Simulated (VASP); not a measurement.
VASP runs on MgTe (space group P6_3mc) share one base input (PBE GGA, plane waves, VASP's PBE PAW potentials (set 64)) and change the settings named in each case.

KPOINTS:
```
Automatic mesh
0
Gamma
4 4 3
0 0 0
```

POSCAR:
```
MgTe
1
    4.6030530000     0.0000000000     0.0000000000
   -2.3015260000     3.9863610000     0.0000000000
    0.0000000000     0.0000000000     7.4586360000
Mg Te
2 2
Direct
  0.3333330000   0.6666670000   0.9959900000
  0.6666670000   0.3333330000   0.4959900000
  0.3333330000   0.6666670000   0.3740100000
  0.6666670000   0.3333330000   0.8740100000
```

INCAR:
```
ALGO=Normal   # blocked Davidson
SYSTEM=MgTe
LMAXMIX=4   # l cut-off of mixed one-centre charges
LASPH=T   # aspherical one-centre terms
ENCUT=300   # plane-wave cut-off (eV)
NELM=100   # most electronic steps
EDIFF=1E-6
LREAL=F
ISMEAR=0
PREC=Accurate
SIGMA=0.01   # width (eV)
GGA=PE   # PBE
LCHARG=F
ISIF=2   # forces and stress, cell fixed
LWAVE=F
```

POTCAR, in this order: Mg Te (PBE.64 set). Program: vasp_std.

```csv
change,E(σ→0) (eV/atom),pressure (GPa)
base run,-3.1952,0.31
GGA = PS,-3.4380,-0.76
"GGA_COMPAT = .FALSE., LNONCOLLINEAR = .TRUE., LSORBIT = .TRUE., MAGMOM = 0.0 0.0 0.0 0.0 0.0 0.0 0.0 0.0 0.0 0.0 0.0 0.0, program vasp_ncl",-3.2395,0.35
KPOINTS 3×3×2 Γ-centred mesh,-3.1671,0.50
```
 Energies of different potentials or functionals have different zeros.

The structure comes from a computed database's MgTe entry; how it stands against other phases isn't given here. The cell was not relaxed at this level, and it may have been scaled.
